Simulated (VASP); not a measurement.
Output of a VASP run:

OSZICAR:
```
...
DAV:   1     0.257222755214E+04    0.25722E+04   -0.81674E+04  4288   0.170E+03
DAV:   2     0.268721455635E+03   -0.23035E+04   -0.22358E+04  4192   0.564E+02
DAV:   3    -0.187869344415E+03   -0.45659E+03   -0.44780E+03  6008   0.222E+02
DAV:   4    -0.241490643177E+03   -0.53621E+02   -0.53333E+02  6120   0.729E+01
DAV:   5    -0.246374103116E+03   -0.48835E+01   -0.48780E+01  6744   0.208E+01    0.579E+01
DAV:   6    -0.200525666586E+03    0.45848E+02   -0.45755E+02  5940   0.903E+01    0.326E+01
DAV:   7    -0.238371312917E+03   -0.37846E+02   -0.58746E+02  6142   0.883E+01    0.536E+01
DAV:   8    -0.202027804971E+03    0.36344E+02   -0.45626E+02  6216   0.560E+01    0.246E+01
DAV:   9    -0.195708562311E+03    0.63192E+01   -0.10067E+02  5920   0.321E+01    0.157E+01
DAV:  10    -0.192483014863E+03    0.32255E+01   -0.23221E+01  6240   0.179E+01    0.689E+00
DAV:  11    -0.192569309154E+03   -0.86294E-01   -0.90569E+00  6152   0.143E+01    0.571E+00
DAV:  12    -0.192356483410E+03    0.21283E+00   -0.33080E+00  6104   0.902E+00    0.429E+00
DAV:  13    -0.192330700473E+03    0.25783E-01   -0.29485E+00  6016   0.890E+00    0.248E+00
DAV:  14    -0.192225526769E+03    0.10517E+00   -0.52312E-01  5784   0.390E+00    0.106E+00
DAV:  15    -0.192216773471E+03    0.87533E-02   -0.26502E-01  5986   0.300E+00    0.801E-01
DAV:  16    -0.192208708987E+03    0.80645E-02   -0.79108E-02  5856   0.206E+00    0.258E-01
DAV:  17    -0.192208061021E+03    0.64797E-03   -0.15761E-02  5768   0.632E-01    0.153E-01
DAV:  18    -0.192208167540E+03   -0.10652E-03   -0.34203E-03  5680   0.327E-01    0.766E-02
DAV:  19    -0.192208566110E+03   -0.39857E-03   -0.78139E-04  6048   0.137E-01    0.501E-02
DAV:  20    -0.192209587218E+03   -0.10211E-02   -0.89515E-04  5632   0.124E-01    0.555E-02
DAV:  21    -0.192210114742E+03   -0.52752E-03   -0.49155E-04  5376   0.951E-02    0.216E-02
DAV:  22    -0.192210415775E+03   -0.30103E-03   -0.65468E-05  3992   0.361E-02    0.126E-02
DAV:  23    -0.192210608544E+03   -0.19277E-03   -0.48955E-05  3432   0.245E-02    0.131E-02
DAV:  24    -0.192210673289E+03   -0.64745E-04   -0.14401E-05  3168   0.178E-02    0.818E-03
DAV:  25    -0.192210727419E+03   -0.54131E-04   -0.15332E-05  3224   0.104E-02    0.477E-03
DAV:  26    -0.192210784174E+03   -0.56755E-04   -0.16466E-05  3240   0.162E-02    0.607E-03
DAV:  27    -0.192210815312E+03   -0.31138E-04   -0.38267E-06  2888   0.886E-03    0.463E-03
DAV:  28    -0.192210841335E+03   -0.26023E-04   -0.18953E-06  2832   0.493E-03    0.297E-03
DAV:  29    -0.192210875196E+03   -0.33861E-04   -0.51343E-06  2944   0.677E-03    0.209E-03
DAV:  30    -0.192210887719E+03   -0.12523E-04   -0.18203E-06  2784   0.483E-03    0.174E-03
DAV:  31    -0.192210892856E+03   -0.51371E-05   -0.62698E-07  2688   0.239E-03
   1 F= -.19221089E+03 E0= -.19221073E+03  d E =-.192211E+03
       N       E                     dE             d eps       ncg     rms          rms(c)
DAV:   1    -0.192209819884E+03    0.10678E-02   -0.93781E-02  4806   0.258E+00    0.885E-02
DAV:   2    -0.192211833823E+03   -0.20139E-02   -0.18208E-02  5248   0.643E-01    0.203E-01
DAV:   3    -0.192211402788E+03    0.43104E-03   -0.46898E-03  6040   0.492E-01    0.807E-02
DAV:   4    -0.192211309277E+03    0.93511E-04   -0.97426E-04  6528   0.225E-01    0.442E-02
DAV:   5    -0.192211292934E+03    0.16343E-04   -0.18319E-04  5386   0.112E-01    0.302E-02
DAV:   6    -0.192211285275E+03    0.76587E-05   -0.71795E-05  4584   0.693E-02
   2 F= -.19221129E+03 E0= -.19221120E+03  d E =-.392419E-03
```

**OUTCAR**
```
------------------------ aborting loop because EDIFF is reached ----------------------------------------
  FORCE on cell =-STRESS in cart. coord.  units (eV):
  Direction    XX          YY          ZZ          XY          YZ          ZX
  --------------------------------------------------------------------------------------
  Total        3.2484722    -12.1292977     -2.7058013      0.0000000      0.0000000      0.0000000
  in kB       13.5637813    -50.6450823    -11.2978950      0.0000000      0.0000000      0.0000000
  external PRESSURE =     -16.1263987 kB  Pullay stress =       0.0000000 kB
  volume of cell :      383.72
      direct lattice vectors                 reciprocal lattice vectors
     3.004597281  0.000000000  0.000000000     0.332823306  0.000000000  0.000000000
     0.000000000  4.249141873  0.000000000     0.000000000  0.235341636  0.000000000
     0.000000000  0.000000000 30.055326936     0.000000000  0.000000000  0.033271972
 POSITION                                       TOTAL-FORCE (eV/Angst)
 -----------------------------------------------------------------------------------
      0.00000      0.00000      8.42681         0.000000      0.000000      0.019772
      1.50230      2.12457      9.66361         0.000000      0.000000      0.018758
      0.00000      0.00000     11.24336         0.000000      0.000000      0.026517
      1.50230      2.12457     12.78521         0.000000      0.000000     -0.006353
      0.00000      0.00000     14.29757         0.000000      0.000000      0.002479
      1.50230      2.12457     15.75775         0.000000      0.000000     -0.002479
      0.00000      0.00000     17.27011         0.000000      0.000000      0.006353
      1.50230      2.12457     18.81197         0.000000      0.000000     -0.026517
      0.00000      0.00000     20.39172         0.000000      0.000000     -0.018758
      1.50230      2.12457     21.62852         0.000000      0.000000     -0.019772
      1.50230      0.00000      9.73937         0.000000      0.000000      0.022891
      0.00000      2.12457      8.28187         0.000000      0.000000      0.012430
      1.50230      0.00000     12.76280         0.000000      0.000000      0.013652
      0.00000      2.12457     11.27237         0.000000      0.000000     -0.000197
      1.50230      0.00000     15.78646         0.000000      0.000000     -0.000200
      0.00000      2.12457     14.26887         0.000000      0.000000      0.000200
      1.50230      0.00000     18.78296         0.000000      0.000000      0.000197
      0.00000      2.12457     17.29253         0.000000      0.000000     -0.013652
      1.50230      0.00000     21.77345         0.000000      0.000000     -0.012430
      0.00000      2.12457     20.31595         0.000000      0.000000     -0.022891
 -----------------------------------------------------------------------------------
    total drift:                                0.000000      0.000000     -0.000000
  FREE ENERGIE OF THE ION-ELECTRON SYSTEM (eV)
  ---------------------------------------------------
  free  energy   TOTEN  =      -192.2112852749 eV

  energy  without entropy=     -192.2110250197  energy(sigma->0) =     -192.21119852

 reached required accuracy - stopping structural energy minimisation
```
(Selected blocks of OUTCAR.)

### POSCAR
```
TiN(110) slab
1
    3.0045972811    -0.0000000000    -0.0000000000
   -0.0000000000     4.2491418732     0.0000000000
    0.0000000000     0.0000000000    30.0553269356
Ti N
10 10
Direct
  0.0000000000   0.0000000000   0.2803622652
  0.5000000000   0.5000000000   0.3214833693
  0.0000000000   0.0000000000   0.3740190732
  0.5000000000   0.5000000000   0.4254318174
  0.0000000000   0.0000000000   0.4757103083
  0.5000000000   0.5000000000   0.5242896917
  0.0000000000   0.0000000000   0.5745681826
  0.5000000000   0.5000000000   0.6259809268
  0.0000000000   0.0000000000   0.6785166307
  0.5000000000   0.5000000000   0.7196377348
  0.5000000000   0.0000000000   0.3239923486
  0.0000000000   0.5000000000   0.2755509783
  0.5000000000   0.0000000000   0.4246111666
  0.0000000000   0.5000000000   0.3750719663
  0.5000000000   0.0000000000   0.5252636326
  0.0000000000   0.5000000000   0.4747363674
  0.5000000000   0.0000000000   0.6249280337
  0.0000000000   0.5000000000   0.5753888334
  0.5000000000   0.0000000000   0.7244490217
  0.0000000000   0.5000000000   0.6760076514
```

### Question
Reconstruct the remaining input files.

### Answer
Several could match; the one computed here: the input of the run itself, PBE GGA, plane waves, VASP's PBE PAW potentials (set 64).

File KPOINTS:
```
K-points
0
G
 9 7 1
```

**INCAR**
```
SYSTEM = TiN(110) slab
PREC = Normal
ENCUT = 450
EDIFF = 1E-5
NELM = 100
ALGO = Normal
LREAL = Auto
LASPH = .TRUE.
ISMEAR = 1
SIGMA = 0.1
GGA = PE
LMAXMIX = 4
LWAVE = .TRUE.
LCHARG = .FALSE.
NELMIN = 4
LDIPOL = .TRUE.
IDIPOL = 3
DIPOL = 0.5 0.5 0.5
IBRION = 2
ISIF = 2
NSW = 120
EDIFFG = -0.03
```

POTCAR, in this order: Ti_sv N (PBE.64 set). Program: vasp_std.

At this cut-off the stress carries a Pulay error, which pulls relaxed volumes low.

The cell is a thin slab with vacuum, built from TiN (rock salt): (110) face.
